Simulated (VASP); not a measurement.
# FeSb: structure and properties in VASP, part 4 of 13

Aim: relax FeSb, then compute properties on the relaxed cell. The start is a cell from a database of measured crystal structures.

VASP 6.6.1, plane waves and PAW; the level of theory is named at each step.

Still holding for the runs below: A U on the itinerant d states of such a compound is hard to justify; it moves the bands at the Fermi level and favours large moments.

So far, largest spin moment in the PAW sphere (μB): step 2 (magnetic order: ferromagnetic) 3.21; step 3 (magnetic order: antiferromagnetic within the cell) 2.97; step 4 (magnetic order: antiferromagnetic, q = (0, 0, 1/2)) 3.09.

The database entry behind the starting cell differs from later determinations by our own check (0.1 to 0.3 % short, probably kX units), so it need not match the best structure at ambient conditions.

## 5. Magnetic order: antiferromagnetic, q = (1/2, 1/2, 1/2)

Level of this step: PBEsol, DFT+U (Fe d 5 eV), spin-polarised from an antiferromagnetic start; plane waves and PAW (Fe, Sb) (VASP).

Next, a pattern with opposite moments, which needs a doubled cell; q is given in the reciprocal vectors of the primitive cell.

INCAR

```
SYSTEM = FeSb
PREC = Accurate
ENCUT = 400
EDIFF = 1E-06
NELM = 100
ISMEAR = 0
SIGMA = 0.05
LREAL = .FALSE.
ALGO = Normal
GGA = PS
NBANDS = 38
ISPIN = 2
MAGMOM = 3 -3 3 -3 0 0 0 0
LDAU = .TRUE.
LDAUTYPE = 2
LDAUL = 2 -1
LDAUU = 5 0
LDAUJ = 0 0
LDAUPRINT = 1
LASPH = .TRUE.
LMAXMIX = 4
LORBIT = 11
LWAVE = .FALSE.
LCHARG = .FALSE.
KPAR = 8
ISIF = 2
```

POSCAR

```
FeSb
1.0
    8.1200000000      0.0000000000      0.0000000000
    2.0300000000      3.5160631394      0.0000000000
    4.0600000000      0.0000000000      5.1300000000
Fe Sb
4 4
Direct
    0.0000000000      0.0000000000      0.0000000000
    0.5000000000      0.0000000000      0.0000000000
    0.7500000000      0.0000000000      0.5000000000
    0.2500000000      0.0000000000      0.5000000000
    0.7083333333      0.6666666667      0.2500000000
    0.2083333333      0.6666666667      0.2500000000
    0.7916666667      0.3333333333      0.7500000000
    0.2916666667      0.3333333333      0.7500000000
```

KPOINTS

```
Automatic mesh
0
Gamma
6 6 6
0 0 0
```

PAW data sets: Fe and Sb (PBE family, release 64).

Launch:

```bash
> mpirun -np 8 vasp_std
```

The program printed:

```text
[... set-up lines as in an earlier step ...]
 entering main loop
       N       E                     dE             d eps       ncg     rms          rms(c)
DAV:   1     0.347558845353E+03    0.34756E+03   -0.16891E+04  6992   0.108E+03
DAV:   2    -0.111022922170E+02   -0.35866E+03   -0.34560E+03  6992   0.294E+02
DAV:   3    -0.397399632367E+02   -0.28638E+02   -0.26961E+02  8404   0.105E+02
DAV:   4    -0.409335136044E+02   -0.11936E+01   -0.11743E+01  8794   0.199E+01
DAV:   5    -0.409776465436E+02   -0.44133E-01   -0.44092E-01  9920   0.407E+00    0.262E+01
DAV:   6    -0.409451456073E+02    0.32501E-01   -0.60161E+01  8342   0.134E+02    0.314E+01
DAV:   7    -0.381291476003E+02    0.28160E+01   -0.20838E+01  7970   0.699E+01    0.104E+01
DAV:   8    -0.384988725302E+02   -0.36972E+00   -0.23362E+00  9730   0.117E+01    0.586E+00
DAV:   9    -0.387677109333E+02   -0.26884E+00   -0.11266E+00 10368   0.103E+01    0.233E+00
DAV:  10    -0.389576668592E+02   -0.18996E+00   -0.38646E-01 10398   0.389E+00    0.210E+00
DAV:  11    -0.390867011089E+02   -0.12903E+00   -0.24265E-01 10992   0.478E+00    0.147E+00
DAV:  12    -0.392133222731E+02   -0.12662E+00   -0.30801E-01 11624   0.520E+00    0.694E-01
DAV:  13    -0.392471489474E+02   -0.33827E-01   -0.77034E-02 10092   0.234E+00    0.363E-01
DAV:  14    -0.392505028987E+02   -0.33540E-02   -0.10409E-02  9504   0.925E-01    0.334E-01
DAV:  15    -0.392571919729E+02   -0.66891E-02   -0.12308E-02 12290   0.108E+00    0.222E-01
DAV:  16    -0.392621805298E+02   -0.49886E-02   -0.15841E-02 11726   0.103E+00    0.161E-01
DAV:  17    -0.392644403863E+02   -0.22599E-02   -0.30926E-03 10768   0.482E-01    0.129E-01
DAV:  18    -0.392686225263E+02   -0.41821E-02   -0.11828E-02 12376   0.932E-01    0.147E-01
DAV:  19    -0.392729999696E+02   -0.43774E-02   -0.20695E-02 12054   0.118E+00    0.153E-01
DAV:  20    -0.392769544936E+02   -0.39545E-02   -0.38859E-02 12392   0.164E+00    0.129E-01
DAV:  21    -0.392783438844E+02   -0.13894E-02   -0.37363E-03  9948   0.430E-01    0.810E-02
DAV:  22    -0.392790103975E+02   -0.66651E-03   -0.15744E-03 11672   0.320E-01    0.685E-02
DAV:  23    -0.392798898342E+02   -0.87944E-03   -0.70405E-03 12318   0.677E-01    0.537E-02
DAV:  24    -0.392804089196E+02   -0.51909E-03   -0.32249E-03 11480   0.417E-01    0.362E-02
DAV:  25    -0.392806343926E+02   -0.22547E-03   -0.25629E-03 12272   0.426E-01    0.259E-02
DAV:  26    -0.392807278347E+02   -0.93442E-04   -0.44042E-04 10720   0.147E-01    0.170E-02
DAV:  27    -0.392807521046E+02   -0.24270E-04   -0.42187E-04 12568   0.167E-01    0.111E-02
DAV:  28    -0.392807621842E+02   -0.10080E-04   -0.14162E-04 11310   0.857E-02    0.877E-03
DAV:  29    -0.392807663613E+02   -0.41771E-05   -0.81363E-06  8184   0.222E-02    0.458E-03
DAV:  30    -0.392807677629E+02   -0.14016E-05   -0.24199E-06  4962   0.154E-02    0.315E-03
DAV:  31    -0.392807683472E+02   -0.58434E-06   -0.75126E-06  7590   0.179E-02
   1 F= -.39280768E+02 E0= -.39279236E+02  d E =-.306461E-02  mag=     0.0000
```

Run time: 91 s. Hardware: 8 MPI ranks of Intel Xeon 6975P-C (Granite Rapids), shared host; peak memory 3.9 GiB; 10 min of CPU time.

From OUTCAR (step 5):

```text
   k-points           NKPTS =     46   k-points in BZ     NKDIM =     46   number of bands    NBANDS=     38

   ENCUT  =  400.0 eV  29.40 Ry    5.42 a.u.  13.24  6.62 10.67*2*pi/ulx,y,z

   NELECT =      52.0000    total number of electrons

atom =   1  type =  1  l = 2

 onsite density matrix

spin component  1

  0.9387  0.0037 -0.0058  0.0027 -0.0022
  0.0037  0.9392 -0.0011 -0.0026  0.0070
 -0.0058 -0.0011  0.9267  0.0019  0.0034
  0.0027 -0.0026  0.0019  0.9422  0.0037
 -0.0022  0.0070  0.0034  0.0037  0.9362

spin component  2

  0.2660 -0.0741  0.2196 -0.1029  0.0310
 -0.0741  0.2101 -0.0393  0.0476 -0.1885
  0.2196 -0.0393  0.7228  0.0680 -0.1268
 -0.1029  0.0476  0.0680  0.1551 -0.0741
  0.0310 -0.1885 -0.1268 -0.0741  0.3018

 occupancies and eigenvectors

  o =  0.0437  v =  0.0000  0.0000  0.0000  0.0000  0.0000 -0.3212 -0.6637  0.0000 -0.3832 -0.5563      0.0000  0.0000  0.0000  0.0000  0.0000  0.0000  0.0000  0.0000  0.0000  0.0000
  o =  0.0448  v =  0.0000  0.0000  0.0000  0.0000  0.0000 -0.5236  0.3666  0.3111 -0.6350  0.3023      0.0000  0.0000  0.0000  0.0000  0.0000  0.0000  0.0000  0.0000  0.0000  0.0000
  o =  0.2177  v =  0.0000  0.0000  0.0000  0.0000  0.0000  0.6019  0.3382 -0.2438 -0.5858 -0.3475      0.0000  0.0000  0.0000  0.0000  0.0000  0.0000  0.0000  0.0000  0.0000  0.0000
  o =  0.5135  v =  0.0000  0.0000  0.0000  0.0000  0.0000  0.3832 -0.5563 -0.0000 -0.3212  0.6637      0.0000  0.0000  0.0000  0.0000  0.0000  0.0000  0.0000  0.0000  0.0000  0.0000
  o =  0.8361  v =  0.0000  0.0000  0.0000  0.0000  0.0000 -0.3370  0.0344 -0.9186 -0.0596  0.1946      0.0000  0.0000  0.0000  0.0000  0.0000  0.0000  0.0000  0.0000  0.0000  0.0000
  o =  0.9236  v = -0.3297 -0.0555 -0.9180  0.0962  0.1904  0.0000  0.0000  0.0000  0.0000  0.0000      0.0000  0.0000  0.0000  0.0000  0.0000  0.0000  0.0000  0.0000  0.0000  0.0000
  o =  0.9271  v =  0.3799 -0.5630  0.0000 -0.3251  0.6580  0.0000  0.0000  0.0000  0.0000  0.0000      0.0000  0.0000  0.0000  0.0000  0.0000  0.0000  0.0000  0.0000  0.0000  0.0000
  o =  0.9428  v =  0.7864 -0.1162 -0.3485  0.2013 -0.4540  0.0000  0.0000  0.0000  0.0000  0.0000      0.0000  0.0000  0.0000  0.0000  0.0000  0.0000  0.0000  0.0000  0.0000  0.0000
  o =  0.9441  v =  0.1513  0.4831 -0.1893 -0.8368 -0.0873  0.0000  0.0000  0.0000  0.0000  0.0000      0.0000  0.0000  0.0000  0.0000  0.0000  0.0000  0.0000  0.0000  0.0000  0.0000
  o =  0.9455  v =  0.3251  0.6580  0.0000  0.3799  0.5630  0.0000  0.0000  0.0000  0.0000  0.0000      0.0000  0.0000  0.0000  0.0000  0.0000  0.0000  0.0000  0.0000  0.0000  0.0000

atom =   2  type =  1  l = 2

 onsite density matrix

spin component  1

spin component  2

 occupancies and eigenvectors

  o =  0.0437  v = -0.3212 -0.6637  0.0000 -0.3832 -0.5563  0.0000  0.0000  0.0000  0.0000  0.0000      0.0000  0.0000  0.0000  0.0000  0.0000  0.0000  0.0000  0.0000  0.0000  0.0000
  o =  0.0448  v = -0.5236  0.3666  0.3111 -0.6350  0.3023  0.0000  0.0000  0.0000  0.0000  0.0000      0.0000  0.0000  0.0000  0.0000  0.0000  0.0000  0.0000  0.0000  0.0000  0.0000
  o =  0.2177  v =  0.6019  0.3382 -0.2438 -0.5858 -0.3475  0.0000  0.0000  0.0000  0.0000  0.0000      0.0000  0.0000  0.0000  0.0000  0.0000  0.0000  0.0000  0.0000  0.0000  0.0000
  o =  0.5135  v =  0.3832 -0.5563 -0.0000 -0.3212  0.6637  0.0000  0.0000  0.0000  0.0000  0.0000      0.0000  0.0000  0.0000  0.0000  0.0000  0.0000  0.0000  0.0000  0.0000  0.0000
  o =  0.8361  v = -0.3370  0.0344 -0.9186 -0.0596  0.1946  0.0000  0.0000  0.0000  0.0000  0.0000      0.0000  0.0000  0.0000  0.0000  0.0000  0.0000  0.0000  0.0000  0.0000  0.0000
  o =  0.9236  v =  0.0000  0.0000  0.0000  0.0000  0.0000 -0.3297 -0.0555 -0.9180  0.0962  0.1904      0.0000  0.0000  0.0000  0.0000  0.0000  0.0000  0.0000  0.0000  0.0000  0.0000
[...]
occupancies and eigenvectors

  o =  0.0437  v = -0.3212  0.6637  0.0000  0.3832 -0.5563  0.0000  0.0000  0.0000  0.0000  0.0000      0.0000  0.0000  0.0000  0.0000  0.0000  0.0000  0.0000  0.0000  0.0000  0.0000
  o =  0.0448  v = -0.5236 -0.3666  0.3111  0.6350  0.3023  0.0000  0.0000  0.0000  0.0000  0.0000      0.0000  0.0000  0.0000  0.0000  0.0000  0.0000  0.0000  0.0000  0.0000  0.0000
  o =  0.2177  v =  0.6019 -0.3382 -0.2438  0.5858 -0.3475  0.0000  0.0000  0.0000  0.0000  0.0000      0.0000  0.0000  0.0000  0.0000  0.0000  0.0000  0.0000  0.0000  0.0000  0.0000
  o =  0.5135  v =  0.3832  0.5563 -0.0000  0.3212  0.6637  0.0000  0.0000  0.0000  0.0000  0.0000      0.0000  0.0000  0.0000  0.0000  0.0000  0.0000  0.0000  0.0000  0.0000  0.0000
  o =  0.8361  v = -0.3370 -0.0344 -0.9186  0.0596  0.1946  0.0000  0.0000  0.0000  0.0000  0.0000      0.0000  0.0000  0.0000  0.0000  0.0000  0.0000  0.0000  0.0000  0.0000  0.0000
  o =  0.9236  v =  0.0000  0.0000  0.0000  0.0000  0.0000 -0.3297  0.0555 -0.9180 -0.0962  0.1904      0.0000  0.0000  0.0000  0.0000  0.0000  0.0000  0.0000  0.0000  0.0000  0.0000
  o =  0.9271  v =  0.0000  0.0000  0.0000  0.0000  0.0000  0.3799  0.5630  0.0000  0.3251  0.6580      0.0000  0.0000  0.0000  0.0000  0.0000  0.0000  0.0000  0.0000  0.0000  0.0000
  o =  0.9428  v =  0.0000  0.0000  0.0000  0.0000  0.0000  0.7864  0.1162 -0.3485 -0.2013 -0.4540      0.0000  0.0000  0.0000  0.0000  0.0000  0.0000  0.0000  0.0000  0.0000  0.0000
  o =  0.9441  v =  0.0000  0.0000  0.0000  0.0000  0.0000  0.1513 -0.4831 -0.1893  0.8368 -0.0873      0.0000  0.0000  0.0000  0.0000  0.0000  0.0000  0.0000  0.0000  0.0000  0.0000
  o =  0.9455  v =  0.0000  0.0000  0.0000  0.0000  0.0000  0.3251 -0.6580  0.0000 -0.3799  0.5630      0.0000  0.0000  0.0000  0.0000  0.0000  0.0000  0.0000  0.0000  0.0000  0.0000

 E-fermi :   8.5310

 spin component 1
 k-point     1 :       0.0000    0.0000    0.0000
  band No.  band energies     occupation
    ...
     21       6.5964      1.00000
     22       7.4555      1.00000
     23       7.5745      1.00000
     24       8.1155      1.00000
     25       8.4668      0.96544
     26       8.5606      0.20156
     27       8.6194      0.00624
     28       9.2813      0.00000
     29       9.7167      0.00000
     30       9.8859      0.00000
    ...

 k-point     2 :       0.1667   -0.0000    0.0000
  band No.  band energies     occupation
    ...
     22       7.3858      1.00000
     23       7.4806      1.00000
     24       7.9293      1.00000
     25       8.2032      1.00000
     26       8.3541      1.00000
     27       8.7640      0.00000
     28       9.1787      0.00000
     29       9.6437      0.00000
     30      10.1116      0.00000
     31      10.7197      0.00000
    ...

  Total       10.1265496      7.6137018      9.6313240     -2.1761901      0.0000000      0.0000000
  in kB      110.7750660     83.2868400    105.3577565    -23.8055020      0.0000000      0.0000000
  external PRESSURE =      99.8065542 kB  Pullay stress =       0.0000000 kB

 POSITION                                       TOTAL-FORCE (eV/Angst)
 -----------------------------------------------------------------------------------
      0.00000      0.00000      0.00000        -0.014260      0.008233      0.115625
      4.06000      0.00000      0.00000        -0.014260      0.008233      0.115625
      8.12000      0.00000      2.56500        -0.014260      0.008233     -0.115625
      4.06000      0.00000      2.56500        -0.014260      0.008233     -0.115625
      8.12000      2.34404      1.28250         0.145362     -0.083925      0.000000
      4.06000      2.34404      1.28250         0.145362     -0.083925      0.000000
     10.15000      1.17202      3.84750        -0.116841      0.067458      0.000000
      6.09000      1.17202      3.84750        -0.116841      0.067458      0.000000
 -----------------------------------------------------------------------------------
    total drift:                                0.000014     -0.000008     -0.000000

  FREE ENERGIE OF THE ION-ELECTRON SYSTEM (eV)
  ---------------------------------------------------
  free  energy   TOTEN  =       -39.2807683472 eV

  energy  without entropy=      -39.2777037417  energy(sigma->0) =      -39.27923604

 magnetization (x)
# of ion       s       p       d       tot
------------------------------------------
    1        0.027   0.024   3.023   3.074
    2       -0.027  -0.024  -3.023  -3.074
    3        0.027   0.024   3.023   3.074
    4       -0.027  -0.024  -3.023  -3.074
    5        0.005  -0.040   0.001  -0.034
    6       -0.005   0.040  -0.001   0.034
    7        0.000   0.000   0.000   0.000
    8        0.000   0.000   0.000   0.000
--------------------------------------------------
tot          0.000   0.000   0.000   0.000

[... 15 further parts left out ...]
```

At this level the cell is under a pressure of 10.0 GPa, so at these settings it is away from equilibrium.

This step gave:

- SCF cycles: 31
- irreducible k-points: 46
- symmetry operations: 4
- free energy (TOTEN): -39.28 eV
- energy at zero smearing: -39.28 eV
- pressure: 9.981 GPa

Spin moment in the PAW sphere by atom:

```
atom  spin moment in the PAW sphere (μB)
 Fe1                                3.07
 Fe2                               -3.07
 Fe3                                3.07
 Fe4                               -3.07
 Sb5                               -0.03
 Sb6                                0.03
 Sb7                                0.00
 Sb8                                0.00
```

Force by atom:

```
atom  x (eV/Å)  y (eV/Å)  z (eV/Å)   size
 Fe1    -0.014     0.008     0.116  0.117
 Fe2    -0.014     0.008     0.116  0.117
 Fe3    -0.014     0.008    -0.116  0.117
 Fe4    -0.014     0.008    -0.116  0.117
 Sb5     0.145    -0.084     0.000  0.168
 Sb6     0.145    -0.084     0.000  0.168
 Sb7    -0.117     0.067     0.000  0.135
 Sb8    -0.117     0.067     0.000  0.135
```

The energy lies -15.8 meV an atom from the first pattern. The run ends antiferromagnetic with a largest moment of 3.07 μB, and the mesh shows no gap.

(Continued in part 5 of 13.)

[Lines on the potential files, build, host, timing and source positions are cut from VASP's logs without a mark.]

[Logs are printed without paths, hosts, clocks, repeated set-up lines and the standing remarks that a program may print on its own settings, such as how far it seeks lower states.]

[Hosts, paths, dates, database ids (printed as entryN), source tags and the programs' standing remarks are cut or masked in the printed files.]

[A measured line is paired with the nearest computed mode of its activity, which favours agreement.]

[In band tables of VASP the shares of atoms and orbitals are scaled to a sum of 1 inside the atoms' spheres.]
